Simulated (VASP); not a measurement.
VASP runs on Y (space group P6_3/mmc) share one base input (PBE GGA, plane waves, VASP's PBE PAW potentials (set 64)) and change the settings named in each case.

### POSCAR
```
Y
1
    3.7070430000     0.0000000000     0.0000000000
   -1.8535220000     3.2103940000     0.0000000000
    0.0000000000     0.0000000000     5.9832210000
Y
2
Direct
  0.3333330000   0.6666670000   0.2500000000
  0.6666670000   0.3333330000   0.7500000000
```

**KPOINTS**
```
Automatic mesh
0
Gamma
12 12 7
0 0 0
```

INCAR:
```
SYSTEM  =  Y
PREC  =  Accurate; ENCUT  =  300; LREAL  =  .False.
LASPH  =  .True.
EDIFF  =  1E-6; NELM  =  100; ALGO  =  Normal
LMAXMIX  =  4
ISMEAR  =  1; SIGMA  =  0.2
GGA  =  PE
ISPIN  =  2
ISIF  =  2
LWAVE  =  .False.; LCHARG  =  .False.; LORBIT  =  11
```

POTCAR, in this order: Y_sv (PBE.64 set). Program: vasp_std. The INCAR's line for the spin-polarised start is left out here.

| change | E(σ→0) (eV/atom) | pressure (GPa) | moment (μB) | −TS (eV) |
|---|---|---|---|---|
| base run | -6.3995 | -2.96 | 0.85 | -0.0022 |
| EDIFF = 1E-09, ENCUT = 420, KPOINTS 17×17×10 Γ-centred mesh | -6.4013 | -2.85 | 0.87 | -0.0019 |
| ENCUT = 210, KPOINTS 8×8×8 Γ-centred mesh | ? | ? | ? | ? |
| ENCUT = 180, GGA removed, ISPIN removed, the spin start removed, KPOINTS 6×6×6 Γ-centred mesh shifted by (0.5, 0.5, 0.5), POTCAR Y_sv (LDA.64 set) | -6.8035 | -7.88 | - | -0.0099 |
| ENCUT = 180, GGA removed, ISMEAR = 0, SIGMA = 0.136, KPOINTS 1×1×1 Γ-centred mesh, POTCAR Y_sv (LDA.64 set) | ? | ? | ? | ? |
| ENCUT = 150, GGA removed, ISMEAR = -1, ISPIN removed, the spin start removed, SIGMA = 0.5, KPOINTS 8×8×8 Γ-centred mesh, POTCAR Y_sv (LDA.64 set) | -6.8939 | -13.43 | - | -2.4227 |
| ENCUT = 150, GGA removed, ISPIN removed, the spin start removed, KPOINTS 4×4×4 Γ-centred mesh shifted by (0.5, 0.5, 0.5), POTCAR Y_sv (LDA.64 set) | -6.8291 | -15.56 | - | -0.0143 |

Question: What belongs in the gaps?

Answer: 
- ENCUT = 210, KPOINTS 8×8×8 Γ-centred mesh, E(σ→0) (eV/atom): -6.3888
- ENCUT = 210, KPOINTS 8×8×8 Γ-centred mesh, pressure (GPa): -3.20
- ENCUT = 210, KPOINTS 8×8×8 Γ-centred mesh, moment (μB): 0.92
- ENCUT = 210, KPOINTS 8×8×8 Γ-centred mesh, −TS (eV): -0.0028
- ENCUT = 180, GGA removed, ISMEAR = 0, SIGMA = 0.136, KPOINTS 1×1×1 Γ-centred mesh, POTCAR Y_sv (LDA.64 set), E(σ→0) (eV/atom): -8.3540
- ENCUT = 180, GGA removed, ISMEAR = 0, SIGMA = 0.136, KPOINTS 1×1×1 Γ-centred mesh, POTCAR Y_sv (LDA.64 set), pressure (GPa): 2.54
- ENCUT = 180, GGA removed, ISMEAR = 0, SIGMA = 0.136, KPOINTS 1×1×1 Γ-centred mesh, POTCAR Y_sv (LDA.64 set), moment (μB): 0.00
- ENCUT = 180, GGA removed, ISMEAR = 0, SIGMA = 0.136, KPOINTS 1×1×1 Γ-centred mesh, POTCAR Y_sv (LDA.64 set), −TS (eV): -0.0002

Energies of different potentials or functionals have different zeros.  The runs with ISPIN = 2 start ferromagnetic. Real yttrium is a paramagnet without ordered moments, so the moments here are a result of the calculation in this stretched cell, not a property of the metal.

One k-point is far too few for a metal in a two-atom cell: the energy, pressure and zero moment of the 1×1×1 run are artefacts of the mesh, not effects of LDA. The lowest cutoffs also put a false stress into the pressure.

The structure comes from a computed database's Y entry; how it stands against other phases isn't given here. The cell was not relaxed at this level, its lattice was scaled by up to 2.5 %. The spin order is the one that the start imposed; others were not tried in this run.
